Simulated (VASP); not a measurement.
# Gap, carriers and strain in Be2Ge, part 2 of 3

Wanted: where the band edges of Be2Ge lie, how heavy the carriers are and how strain moves the gap. The cell is generated by rule, not measured, and may not be a known phase.

VASP 6.6.1, plane waves and PAW; the level of theory is named at each step.

So far. Step 3 (Bands on a dense mesh): At 7.6 GPa the cell is away from the equilibrium volume of this level: left free, it would expand.

The structure was built from a prototype and need not be the compound's stable phase.

## Step 4: Bands with spin-orbit coupling

This step: PBEsol, spin-orbit coupling; plane waves and PAW (Ge_d, Be); invented cell (VASP 6.6.1).

Spin-orbit coupling can split and shift the band edges, more so for heavy elements, so the bands are solved again with spinors.

INCAR

```
SYSTEM = Be2Ge
PREC = Accurate
ENCUT = 410
EDIFF = 1E-06
NELM = 100
ISMEAR = 0
SIGMA = 0.02
LREAL = .FALSE.
ALGO = Normal
GGA = PS
LNONCOLLINEAR = .TRUE.
MAGMOM = 0 0 0 0 0 0 0 0 0
NBANDS = 30
GGA_COMPAT = .FALSE.
LASPH = .TRUE.
LSORBIT = .TRUE.
LORBIT = 11
LWAVE = .FALSE.
LCHARG = .FALSE.
KPAR = 4
ISIF = 2
```

POSCAR

```
Be2Ge
1.0
    0.0000000000      2.6046600000      2.6046600000
    2.6046600000      0.0000000000      2.6046600000
    2.6046600000      2.6046600000      0.0000000000
Ge Be
1 2
Direct
    0.0000000000      0.0000000000      0.0000000000
    0.2500000000      0.2500000000      0.2500000000
    0.7500000000      0.7500000000      0.7500000000
```

KPOINTS

```
Automatic mesh
0
Gamma
10 10 10
0 0 0
```

KPOINTS_OPT

```
Line mode
16
Line-mode
Reciprocal
  0.00000000   0.00000000   0.00000000 GAMMA
  0.50000000   0.00000000   0.50000000 X

  0.50000000   0.00000000   0.50000000 X
  0.50000000   0.25000000   0.75000000 W

  0.50000000   0.25000000   0.75000000 W
  0.37500000   0.37500000   0.75000000 K

  0.37500000   0.37500000   0.75000000 K
  0.00000000   0.00000000   0.00000000 GAMMA

  0.00000000   0.00000000   0.00000000 GAMMA
  0.50000000   0.50000000   0.50000000 L

  0.50000000   0.50000000   0.50000000 L
  0.62500000   0.25000000   0.62500000 U

  0.62500000   0.25000000   0.62500000 U
  0.50000000   0.25000000   0.75000000 W

  0.50000000   0.25000000   0.75000000 W
  0.50000000   0.50000000   0.50000000 L

  0.50000000   0.50000000   0.50000000 L
  0.37500000   0.37500000   0.75000000 K

  0.62500000   0.25000000   0.62500000 U
  0.50000000   0.00000000   0.50000000 X
```

The projector-augmented-wave data sets are Ge_d and Be (PBE family, release 64).

The run is started by

```console
$ mpirun -np 4 vasp_ncl
```

Log:

```text
[... set-up lines as in an earlier step ...]
 entering main loop
       N       E                     dE             d eps       ncg     rms          rms(c)
DAV:   1     0.127437011874E+03    0.12744E+03   -0.72306E+03  3536   0.240E+03
DAV:   2     0.922769158819E+01   -0.11821E+03   -0.11220E+03  2828   0.622E+02
DAV:   3    -0.116192718331E+02   -0.20847E+02   -0.20504E+02  3418   0.134E+02
DAV:   4    -0.123955742967E+02   -0.77630E+00   -0.77493E+00  3422   0.306E+01
DAV:   5    -0.124078650458E+02   -0.12291E-01   -0.12290E-01  3430   0.447E+00    0.353E+00
DAV:   6    -0.122836599856E+02    0.12421E+00   -0.39539E-02  4000   0.326E+00    0.196E+00
DAV:   7    -0.122258059425E+02    0.57854E-01   -0.47055E-02  3578   0.280E+00    0.311E-01
DAV:   8    -0.122257050808E+02    0.10086E-03   -0.26284E-03  3396   0.738E-01    0.169E-01
DAV:   9    -0.122256489061E+02    0.56175E-04   -0.29149E-04  3818   0.285E-01    0.501E-02
DAV:  10    -0.122256685326E+02   -0.19626E-04   -0.57153E-05  3348   0.578E-02    0.162E-02
DAV:  11    -0.122256693624E+02   -0.82976E-06   -0.31829E-06  3010   0.204E-02
   1 F= -.12225669E+02 E0= -.12225520E+02  d E =-.299658E-03  mag=    -0.0000    -0.0000     0.0000
 Start KPOINTS_OPT (optional k-point list driver)
k-point batch [1-47\160]
       N       E                     dE             ncg
DAV:   1    -0.136761492479E+04   -0.24976E+05     3538
DAV:   2    -0.686195781021E+04   -0.54943E+04     2836
DAV:   3    -0.782499558991E+04   -0.96304E+03     3458
DAV:   4    -0.786042286001E+04   -0.35427E+02     3462
DAV:   5    -0.786098913705E+04   -0.56628E+00     3496
DAV:   6    -0.786100188352E+04   -0.12746E-01     3584
DAV:   7    -0.786100234740E+04   -0.46387E-03     3576
DAV:   8    -0.786100236702E+04   -0.19621E-04     3494
DAV:   9    -0.786100236781E+04   -0.79413E-06     2216
[...]
k-point batch [142-160\160]
       N       E                     dE             ncg
DAV:   1     0.147612897573E+05   -0.12405E+05     1432
DAV:   2     0.125216201394E+05   -0.22397E+04     1140
DAV:   3     0.121413205673E+05   -0.38030E+03     1404
DAV:   4     0.121273851236E+05   -0.13935E+02     1422
DAV:   5     0.121271626546E+05   -0.22247E+00     1564
DAV:   6     0.121271578884E+05   -0.47662E-02     1440
DAV:   7     0.121271577229E+05   -0.16548E-03     1550
DAV:   8     0.121271577166E+05   -0.63386E-05     1390
DAV:   9     0.121271577163E+05   -0.24324E-06     1024
```

The job ended after 19 s (4 MPI ranks of Intel Xeon 6975P-C (Granite Rapids), shared host; peak memory 1 GiB; 74 s of CPU time).

OUTCAR, selected parts (step 4):

```text
The static configuration has the point symmetry O_h .

 Found     47 irreducible k-points:

   k-points           NKPTS =     47   k-points in BZ     NKDIM =     47   number of bands    NBANDS=     30

   NELECT =      18.0000    total number of electrons

 E-fermi :   7.4514

 k-point     1 :       0.0000    0.0000    0.0000
  band No.  band energies     occupation
    ...
      8     -17.3162      1.00000
      9     -17.3162      1.00000
     10     -17.3162      1.00000
     11      -6.1173      1.00000
     12      -6.1173      1.00000
     13       7.7242      0.00000
     14       7.7242      0.00000
     15       7.9501      0.00000
     16       7.9501      0.00000
     17       7.9501      0.00000
    ...

 k-point     2 :       0.1000    0.0000    0.0000
  band No.  band energies     occupation
    ...
     14       5.7917      1.00000
     15       6.9989      1.00000
     16       6.9989      1.00000
     17       7.0958      1.00000
     18       7.0958      1.00000
     19       8.8218      0.00000
     20       8.8218      0.00000
     21       8.9008      0.00000
     22       8.9008      0.00000
     23       9.3260      0.00000
    ...

  Total        1.6588793      1.6588793      1.6588793      0.0000000      0.0000000      0.0000000
  in kB       75.2042270     75.2042270     75.2042270      0.0000000      0.0000000      0.0000000
  external PRESSURE =      75.2042270 kB  Pullay stress =       0.0000000 kB

 POSITION                                       TOTAL-FORCE (eV/Angst)
 -----------------------------------------------------------------------------------
      0.00000      0.00000      0.00000        -0.000000     -0.000000     -0.000000
      1.30233      1.30233      1.30233        -0.000000     -0.000000      0.000000
      3.90699      3.90699      3.90699         0.000000      0.000000      0.000000
 -----------------------------------------------------------------------------------
    total drift:                               -0.000000      0.000000      0.000000

  FREE ENERGIE OF THE ION-ELECTRON SYSTEM (eV)
  ---------------------------------------------------
  free  energy   TOTEN  =       -12.2256693624 eV

  energy  without entropy=      -12.2253697048  energy(sigma->0) =      -12.22551953

 Spin-Orbit-Coupling matrix elements
 Ion:    1  E_soc:     -0.0187751
 Ion:    2  E_soc:     -0.0000031
 Ion:    3  E_soc:     -0.0000031

 total charge
# of ion       s       p       d       tot
------------------------------------------
    1        1.090   1.658  10.013  12.762
    2        0.379   0.650   0.000   1.029
    3        0.379   0.650   0.000   1.029
--------------------------------------------------
tot          1.847   2.959  10.013  14.820

 magnetization (x)
# of ion       s       p       d       tot
------------------------------------------
    1        0.000   0.000  -0.000   0.000
    2        0.000   0.000   0.000   0.000
    3        0.000   0.000   0.000   0.000
--------------------------------------------------
tot          0.000   0.000  -0.000   0.000

 magnetization (y)
# of ion       s       p       d       tot
------------------------------------------
    1       -0.000  -0.000   0.000  -0.000
    2        0.000   0.000   0.000   0.000
    3        0.000   0.000   0.000   0.000
--------------------------------------------------
tot         -0.000  -0.000   0.000  -0.000

 magnetization (z)
# of ion       s       p       d       tot
------------------------------------------
    1        0.000  -0.000  -0.000   0.000
    2       -0.000   0.000   0.000  -0.000
    3       -0.000   0.000   0.000  -0.000
--------------------------------------------------
tot         -0.000  -0.000  -0.000  -0.000

[... 7 parts as in an earlier step ...]

[... 5 further parts left out ...]
```

LASPH is switched on together with spin-orbit coupling, so the change from the scalar run holds both.

This step gave:

```yaml
bands: 30
irreducible_k_points: 47
free_energy_toten: -12.23 eV
energy_at_zero_smearing: -12.23 eV
fermi_energy: 7.451 eV
pressure: 7.520 GPa
```

The spin moment in the PAW sphere vanishes on all atoms.

On-site spin-orbit energy by atom:

```csv
atom,on-site spin-orbit energy (eV)
Ge1,-0.0188
Be2,0.0000
Be3,0.0000
```

Electronic bands along the path, in eV, zero at the Fermi level; # counts the bands kept:

```csv
point,#3,#4,#5,#6,#7,#8,#9,#10
Γ,0.50,0.50,0.50,0.50,0.51,0.51,0.55,0.55
0.47 of the way,-3.09,-3.09,-3.04,-3.04,0.25,0.25,1.90,1.90
X,-4.70,-4.70,-4.62,-4.62,-0.23,-0.23,0.01,0.01
0.47 of the way,-5.28,-5.28,-5.19,-5.19,0.98,0.98,1.12,1.12
W,-6.25,-6.25,-5.83,-5.83,3.53,3.53,3.54,3.54
0.47 of the way,-6.42,-6.42,-4.94,-4.94,1.64,1.64,3.75,3.75
K,-6.57,-6.57,-4.03,-4.03,0.32,0.32,3.58,3.58
0.47 of the way,-4.34,-4.34,-1.41,-1.41,1.96,1.96,2.09,2.09
Γ,0.50,0.50,0.50,0.50,0.51,0.51,0.55,0.55
0.47 of the way,-1.34,-1.34,-1.23,-1.23,1.96,1.96,1.99,1.99
L,-2.01,-2.01,-1.88,-1.88,1.29,1.29,1.31,1.31
0.53 of the way,-4.47,-4.47,-3.09,-3.09,0.91,0.91,3.38,3.38
U,-6.57,-6.57,-4.03,-4.03,0.32,0.32,3.58,3.58
0.47 of the way,-6.45,-6.45,-4.77,-4.77,1.38,1.38,3.71,3.71
W,-6.25,-6.25,-5.83,-5.83,3.53,3.53,3.54,3.54
0.47 of the way,-4.70,-4.70,-3.80,-3.80,2.12,2.12,2.37,2.37
L,-2.01,-2.01,-1.88,-1.88,1.29,1.29,1.31,1.31
0.47 of the way,-4.06,-4.06,-2.91,-2.91,1.01,1.01,2.99,2.99
K,-6.57,-6.57,-4.03,-4.03,0.32,0.32,3.58,3.58
jump to U,-6.57,-6.57,-4.03,-4.03,0.32,0.32,3.58,3.58
0.47 of the way,-5.53,-5.53,-4.48,-4.48,0.02,0.02,1.22,1.22
X,-4.70,-4.70,-4.62,-4.62,-0.23,-0.23,0.01,0.01
```

Of the projections kept (Ge, Be), the largest for each band there; the rest of the weight can lie on other orbitals:

```csv
point,#3,#4,#5,#6,#7,#8,#9,#10
Γ,Be 0.79,Be 0.79,Be 0.79,Be 0.79,Be 0.79,Be 0.79,Ge 0.85,Ge 0.85
X,Ge 0.50,Ge 0.50,Be 0.51,Be 0.51,Ge 0.70,Ge 0.70,Be 0.78,Be 0.78
W,Be 0.55,Be 0.55,Be 0.54,Be 0.54,Be 0.77,Be 0.77,Be 0.77,Be 0.77
K,Be 0.55,Be 0.55,Ge 0.51,Ge 0.51,Be 0.65,Be 0.65,Be 0.57,Be 0.57
Γ,Be 0.79,Be 0.79,Be 0.79,Be 0.79,Be 0.79,Be 0.79,Ge 0.85,Ge 0.85
L,Ge 0.61,Ge 0.61,Ge 0.60,Ge 0.60,Be 0.76,Be 0.76,Be 0.77,Be 0.77
```

## Step 5: Orbitals for bands with HSE06

This step: PBE; plane waves and PAW (Ge_d, Be); invented cell (VASP 6.6.1).

The hybrid starts from PBE orbitals, which saves many expensive cycles.

INCAR

```
SYSTEM = Be2Ge
PREC = Accurate
ENCUT = 410
EDIFF = 1E-05
NELM = 100
ISMEAR = 0
SIGMA = 0.02
LREAL = .FALSE.
ALGO = Normal
GGA = PE
NBANDS = 15
LORBIT = 11
LWAVE = .TRUE.
LCHARG = .FALSE.
KPAR = 4
```

POSCAR is that of step 4.

KPOINTS

```
Automatic mesh
0
Gamma
6 6 6
0 0 0
```

The run is started by

```console
$ mpirun -np 4 vasp_std
```

Log:

```text
[banner, memory and clock lines left out]
running    4 mpi-ranks, on    1 nodes
 distrk:  each k-point on    1 cores,    4 groups
 distr:  one band on    1 cores,    1 groups

 POSCAR found type information on POSCAR GeBe
 POSCAR found :  2 types and       3 ions
 LDA part: xc-table for (Slater+PW92), standard interpolation
 POSCAR, INCAR and KPOINTS ok, starting setup
 FFT: planning ... GRIDC
 FFT: planning ... GRID_SOFT
 FFT: planning ... GRID
 WAVECAR not read
 entering main loop
       N       E                     dE             d eps       ncg     rms          rms(c)
DAV:   1     0.781146340838E+02    0.78115E+02   -0.78445E+03   516   0.240E+03
DAV:   2    -0.248841124014E+01   -0.80603E+02   -0.77112E+02   536   0.409E+02
DAV:   3    -0.111441796397E+02   -0.86558E+01   -0.86308E+01   627   0.885E+01
DAV:   4    -0.113137288416E+02   -0.16955E+00   -0.16954E+00   571   0.142E+01
DAV:   5    -0.113160099456E+02   -0.22811E-02   -0.22811E-02   627   0.187E+00    0.343E+00
DAV:   6    -0.112200286309E+02    0.95981E-01   -0.40021E-02   614   0.288E+00    0.198E+00
DAV:   7    -0.111746545402E+02    0.45374E-01   -0.32110E-02   578   0.237E+00    0.169E-01
DAV:   8    -0.111749107898E+02   -0.25625E-03   -0.14528E-03   614   0.531E-01    0.111E-01
DAV:   9    -0.111751216262E+02   -0.21084E-03   -0.23041E-04   543   0.200E-01    0.211E-02
DAV:  10    -0.111751438950E+02   -0.22269E-04   -0.26851E-05   612   0.522E-02    0.558E-03
DAV:  11    -0.111751457501E+02   -0.18551E-05   -0.36278E-06   443   0.182E-02
   1 F= -.11175146E+02 E0= -.11175146E+02  d E =-.309442E-06
 writing wavefunctions
```

It took 1.4 s on 4 MPI ranks; peak memory 0.49 GiB; 3.6 s of CPU time.

OUTCAR, selected parts (step 5):

```text
   k-points           NKPTS =     16   k-points in BZ     NKDIM =     16   number of bands    NBANDS=     15

   NELECT =      18.0000    total number of electrons

 E-fermi :   7.4321

 k-point     1 :       0.0000    0.0000    0.0000
  band No.  band energies     occupation
    ...
      2     -17.5683      2.00000
      3     -17.5683      2.00000
      4     -17.5075      2.00000
      5     -17.5075      2.00000
      6      -6.0282      2.00000
      7       8.0046      0.00000
      8       8.0046      0.00000
      9       8.0046      0.00000
     10       8.0052      0.00000
     11       8.0052      0.00000
    ...

  Total        2.1512679      2.1512679      2.1512679      0.0000000      0.0000000      0.0000000
  in kB       97.5263460     97.5263460     97.5263460      0.0000000      0.0000000      0.0000000
  external PRESSURE =      97.5263460 kB  Pullay stress =       0.0000000 kB

 POSITION                                       TOTAL-FORCE (eV/Angst)
 -----------------------------------------------------------------------------------
      0.00000      0.00000      0.00000         0.000000     -0.000000     -0.000000
      1.30233      1.30233      1.30233         0.000000     -0.000000      0.000000
      3.90699      3.90699      3.90699        -0.000000      0.000000     -0.000000
 -----------------------------------------------------------------------------------
    total drift:                               -0.000000      0.000000      0.000000

  FREE ENERGIE OF THE ION-ELECTRON SYSTEM (eV)
  ---------------------------------------------------
  free  energy   TOTEN  =       -11.1751457501 eV

  energy  without entropy=      -11.1751454407  energy(sigma->0) =      -11.17514560

[... 6 parts as in an earlier step ...]

[... 10 further parts left out ...]
```

The k-mesh is coarse for a metal.

This step gave:

- bands: 15
- irreducible k-points: 16
- free energy (TOTEN): -11.18 eV
- Fermi energy: 7.432 eV
- pressure: 9.753 GPa

The run ends at a pressure of 9.75 GPa.

(Part 2 of 3 ends here.)

[Lines on the potential files, build, host, timing and source positions are cut from VASP's logs without a mark.]

[Logs are printed without paths, hosts, clocks, repeated set-up lines and the standing remarks that a program may print on its own settings, such as how far it seeks lower states.]

[Hosts, paths, dates, database ids (printed as entryN), source tags and the programs' standing remarks are cut or masked in the printed files.]

[In band tables of VASP the shares of atoms and orbitals are scaled to a sum of 1 inside the atoms' spheres.]
